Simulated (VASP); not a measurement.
All values below come from PBEsol GGA, VASP's PBE PAW potentials (set 64) (plane waves; VASP).

Gaps are without spin-orbit coupling.

Task: Order these relaxed crystals by band gap, smallest first: PbO, P4/nmm (129); ZnCdSe2, P-4m2 (115); AlAs, F-43m (216); Bi2CaMg2, P-3m1 (164).

Result: Bi2CaMg2, P-3m1 (164) (0.49 eV), ZnCdSe2, P-4m2 (115) (0.73 eV), PbO, P4/nmm (129) (1.19 eV), AlAs, F-43m (216) (1.34 eV)
